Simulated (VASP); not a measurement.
All values below come from PBEsol GGA, VASP's PBE PAW potentials (set 64) (plane waves; VASP 6.6.1).

A VASP calculation is set up with these files.

### KPOINTS
```
Automatic mesh
0
Gamma
6 6 3
0 0 0
```

INCAR:
```
ALGO = Normal
EDIFF = 1E-6
EDIFFG = -0.02
ENCUT = 520
GGA = PS
IBRION = 2
ISIF = 3
ISMEAR = 0
LASPH = .True.
LCHARG = .False.
LMAXMIX = 6
LREAL = .False.
LWAVE = .False.
NELM = 100
NSW = 60
PREC = Accurate
SIGMA = 0.05
SYSTEM = HgO
```

POSCAR:
```
HgO
1.0
  3.6050552414   0.0000000000   0.0000000000
 -1.8025276207   3.1220692481   0.0000000000
  0.0000000000   0.0000000000   8.7923125209
Hg O
3 3
direct
  0.2403023449   0.2403023449   0.5000000000
  0.7596976551   0.0000000000   0.8333330000
  1.0000000000   0.7596976551   0.1666670000
  0.5411888445   0.5411888445   0.0000000000
  0.4588111555   0.0000000000   0.3333330000
  1.0000000000   0.4588111555   0.6666670000
```

POTCAR, in this order: Hg O (PBE.64 set). Program: vasp_std.

Output

File OSZICAR:
```
       N       E                     dE             d eps       ncg     rms          rms(c)
DAV:   1     0.476799771172E+03    0.47680E+03   -0.28899E+04  1088   0.166E+03
DAV:   2     0.708909371081E+01   -0.46971E+03   -0.45549E+03  1208   0.426E+02
DAV:   3    -0.238129879322E+02   -0.30902E+02   -0.30689E+02  1288   0.113E+02
DAV:   4    -0.241509394899E+02   -0.33795E+00   -0.33770E+00  1128   0.128E+01
DAV:   5    -0.241540419973E+02   -0.31025E-02   -0.31010E-02  1312   0.107E+00    0.236E+01
DAV:   6    -0.194359808277E+02    0.47181E+01   -0.24506E+01  1640   0.531E+01    0.166E+01
DAV:   7    -0.192887030426E+02    0.14728E+00   -0.28489E+00  1096   0.133E+01    0.979E+00
DAV:   8    -0.192737679052E+02    0.14935E-01   -0.11565E+00  1216   0.661E+00    0.211E+00
DAV:   9    -0.191984640184E+02    0.75304E-01   -0.30900E-01  1480   0.418E+00    0.417E-01
DAV:  10    -0.192003759852E+02   -0.19120E-02   -0.28331E-02  1160   0.110E+00    0.182E-01
DAV:  11    -0.192003754885E+02    0.49670E-06   -0.10808E-03  1280   0.215E-01    0.823E-02
DAV:  12    -0.192003678247E+02    0.76637E-05   -0.27115E-04  1224   0.104E-01    0.180E-02
DAV:  13    -0.192003702000E+02   -0.23753E-05   -0.22798E-05  1232   0.304E-02    0.649E-03
DAV:  14    -0.192003703335E+02   -0.13346E-06   -0.20548E-06   984   0.876E-03
   1 F= -.19200370E+02 E0= -.19200370E+02  d E =-.192004E+02
       N       E                     dE             d eps       ncg     rms          rms(c)
DAV:   1    -0.192008920380E+02   -0.52184E-03   -0.92940E-02  1088   0.199E+00    0.169E-01
DAV:   2    -0.192007312567E+02    0.16078E-03   -0.27908E-03  1224   0.341E-01    0.440E-02
DAV:   3    -0.192007041295E+02    0.27127E-04   -0.86897E-05  1304   0.106E-01    0.343E-02
DAV:   4    -0.192007033669E+02    0.76257E-06   -0.10636E-05  1232   0.220E-02    0.219E-02
DAV:   5    -0.192007041446E+02   -0.77771E-06   -0.22892E-06   824   0.136E-02
   2 F= -.19200704E+02 E0= -.19200704E+02  d E =-.333811E-03
       N       E                     dE             d eps       ncg     rms          rms(c)
DAV:   1    -0.192030931280E+02   -0.23898E-02   -0.83575E-01  1088   0.597E+00    0.505E-01
DAV:   2    -0.192016551631E+02    0.14380E-02   -0.25489E-02  1208   0.103E+00    0.133E-01
DAV:   3    -0.192014050800E+02    0.25008E-03   -0.81194E-04  1344   0.327E-01    0.103E-01
DAV:   4    -0.192013912879E+02    0.13792E-04   -0.10042E-04  1192   0.672E-02    0.661E-02
DAV:   5    -0.192013871161E+02    0.41717E-05   -0.22623E-05  1256   0.407E-02    0.926E-03
DAV:   6    -0.192013882259E+02   -0.11098E-05   -0.76980E-06  1232   0.211E-02    0.460E-03
DAV:   7    -0.192013883388E+02   -0.11290E-06   -0.66979E-07   568   0.696E-03
   3 F= -.19201388E+02 E0= -.19201388E+02  d E =-.101801E-02
       N       E                     dE             d eps       ncg     rms          rms(c)
DAV:   1    -0.192081287266E+02   -0.67405E-02   -0.33397E+00  1088   0.119E+01    0.997E-01
DAV:   2    -0.192024626598E+02    0.56661E-02   -0.10424E-01  1200   0.206E+00    0.271E-01
DAV:   3    -0.192014306164E+02    0.10320E-02   -0.34040E-03  1360   0.673E-01    0.206E-01
DAV:   4    -0.192013678361E+02    0.62780E-04   -0.43020E-04  1184   0.138E-01    0.134E-01
DAV:   5    -0.192013394799E+02    0.28356E-04   -0.97723E-05  1264   0.812E-02    0.193E-02
DAV:   6    -0.192013413495E+02   -0.18696E-05   -0.33492E-05  1264   0.446E-02    0.902E-03
DAV:   7    -0.192013416376E+02   -0.28809E-06   -0.33604E-06  1032   0.150E-02
   4 F= -.19201342E+02 E0= -.19201342E+02  d E =-.971304E-03
       N       E                     dE             d eps       ncg     rms          rms(c)
DAV:   1    -0.192032964866E+02   -0.19551E-02   -0.83691E-01  1088   0.599E+00    0.510E-01
DAV:   2    -0.192018796518E+02    0.14168E-02   -0.24494E-02  1208   0.102E+00    0.131E-01
DAV:   3    -0.192016384683E+02    0.24118E-03   -0.74747E-04  1304   0.307E-01    0.106E-01
DAV:   4    -0.192016159833E+02    0.22485E-04   -0.88107E-05  1224   0.640E-02    0.659E-02
DAV:   5    -0.192015996174E+02    0.16366E-04   -0.19840E-05  1248   0.421E-02    0.858E-03
DAV:   6    -0.192015990743E+02    0.54311E-06   -0.67400E-06  1184   0.190E-02
   5 F= -.19201599E+02 E0= -.19201599E+02  d E =-.122874E-02
       N       E                     dE             d eps       ncg     rms          rms(c)
DAV:   1    -0.192035719589E+02   -0.19723E-02   -0.10370E-01  1088   0.237E+00    0.340E-01
DAV:   2    -0.192019421317E+02    0.16298E-02   -0.62839E-03  1088   0.609E-01    0.112E-01
DAV:   3    -0.192018249412E+02    0.11719E-03   -0.29345E-04  1280   0.182E-01    0.110E-01
DAV:   4    -0.192018089741E+02    0.15967E-04   -0.37610E-05  1144   0.442E-02    0.496E-02
DAV:   5    -0.192018064940E+02    0.24802E-05   -0.65785E-06  1280   0.281E-02    0.375E-03
DAV:   6    -0.192018069366E+02   -0.44264E-06   -0.21007E-06   688   0.106E-02
   6 F= -.19201807E+02 E0= -.19201807E+02  d E =-.207862E-03
       N       E                     dE             d eps       ncg     rms          rms(c)
DAV:   1    -0.192035118407E+02   -0.17053E-02   -0.96235E-02  1088   0.229E+00    0.329E-01
DAV:   2    -0.192019992268E+02    0.15126E-02   -0.58623E-03  1104   0.587E-01    0.106E-01
DAV:   3    -0.192018907286E+02    0.10850E-03   -0.27467E-04  1264   0.177E-01    0.105E-01
DAV:   4    -0.192018769537E+02    0.13775E-04   -0.34633E-05  1160   0.420E-02    0.492E-02
DAV:   5    -0.192018746196E+02    0.23341E-05   -0.64731E-06  1264   0.280E-02    0.359E-03
DAV:   6    -0.192018750593E+02   -0.43969E-06   -0.20919E-06   712   0.105E-02
   7 F= -.19201875E+02 E0= -.19201875E+02  d E =-.275985E-03
       N       E                     dE             d eps       ncg     rms          rms(c)
DAV:   1    -0.192020464063E+02   -0.17179E-03   -0.82699E-02  1088   0.159E+00    0.537E-02
DAV:   2    -0.192020529930E+02   -0.65867E-05   -0.49937E-04  1248   0.147E-01    0.192E-02
DAV:   3    -0.192020485646E+02    0.44284E-05   -0.10912E-05  1288   0.350E-02    0.119E-02
DAV:   4    -0.192020483250E+02    0.23964E-06   -0.21863E-06   728   0.955E-03
   8 F= -.19202048E+02 E0= -.19202048E+02  d E =-.173266E-03
       N       E                     dE             d eps       ncg     rms          rms(c)
DAV:   1    -0.192024571922E+02   -0.40863E-03   -0.74405E-01  1088   0.475E+00    0.159E-01
DAV:   2    -0.192025242969E+02   -0.67105E-04   -0.44967E-03  1248   0.438E-01    0.578E-02
DAV:   3    -0.192024834098E+02    0.40887E-04   -0.97885E-05  1296   0.105E-01    0.361E-02
DAV:   4    -0.192024781809E+02    0.52289E-05   -0.20895E-05  1272   0.287E-02    0.204E-02
DAV:   5    -0.192024782830E+02   -0.10211E-06   -0.37319E-06   968   0.139E-02
   9 F= -.19202478E+02 E0= -.19202478E+02  d E =-.603224E-03
       N       E                     dE             d eps       ncg     rms          rms(c)
DAV:   1    -0.192028378688E+02   -0.35969E-03   -0.29755E+00  1088   0.950E+00    0.315E-01
DAV:   2    -0.192031227231E+02   -0.28485E-03   -0.18333E-02  1248   0.877E-01    0.117E-01
DAV:   3    -0.192029563504E+02    0.16637E-03   -0.40789E-04  1296   0.218E-01    0.713E-02
DAV:   4    -0.192029325286E+02    0.23822E-04   -0.86011E-05  1256   0.581E-02    0.412E-02
DAV:   5    -0.192029297950E+02    0.27336E-05   -0.16018E-05  1232   0.278E-02    0.758E-03
DAV:   6    -0.192029304630E+02   -0.66807E-06   -0.34156E-06   904   0.144E-02
  10 F= -.19202930E+02 E0= -.19202930E+02  d E =-.105540E-02
```

**OUTCAR**
```
------------------------ aborting loop because EDIFF is reached ----------------------------------------
  FORCE on cell =-STRESS in cart. coord.  units (eV):
  Direction    XX          YY          ZZ          XY          YZ          ZX
  --------------------------------------------------------------------------------------
  Total        0.0157658      0.0157658     -0.0225538     -0.0000000      0.0000000      0.0000000
  in kB        0.2581031      0.2581031     -0.3692291     -0.0000000      0.0000000      0.0000000
  external PRESSURE =       0.0489924 kB  Pullay stress =       0.0000000 kB
  volume of cell :       97.87
      direct lattice vectors                 reciprocal lattice vectors
     3.597470879  0.000000000 -0.000000000     0.277973063  0.160487832  0.000000000
    -1.798735440  3.115500999  0.000000000    -0.000000000  0.320975663  0.000000000
     0.000000000 -0.000000000  8.731893380     0.000000000 -0.000000000  0.114522699
  FREE ENERGIE OF THE ION-ELECTRON SYSTEM (eV)
  ---------------------------------------------------
  free  energy   TOTEN  =       -19.2029304630 eV

  energy  without entropy=      -19.2029304630  energy(sigma->0) =      -19.20293046

 reached required accuracy - stopping structural energy minimisation
```
(Selected blocks of OUTCAR.)

**CONTCAR**
```
HgO
   1.00000000000000
     3.5974708794875991    0.0000000000000000   -0.0000000000000000
    -1.7987354397437996    3.1155009991050897    0.0000000000000000
     0.0000000000000000   -0.0000000000000000    8.7318933797937106
  Hg              O
     3     3
Direct
     0.2464021810229111    0.2464021810227643    0.5000000000000000
     0.7535978189769422    1.0000000000000000    0.8333330000000032
     0.0000000000001469    0.7535978189772357    0.1666669999999968
     0.5340392086406122    0.5340392086409357    0.0000000000000000
     0.4659607913597115    1.0000000000000000    0.3333330000000032
     0.9999999999996764    0.4659607913590643    0.6666669999999968
```

Without a dispersion term in the relaxation, distances and binding between the weakly bound layers, chains or molecules are unreliable, and so is what depends on them.

The structure comes from a computed database's HgO entry (P3_121); how it stands against other phases isn't given here. This run relaxes it. Symmetry was kept, so distortions that lower it aren't found. The start is the result of an earlier pass.
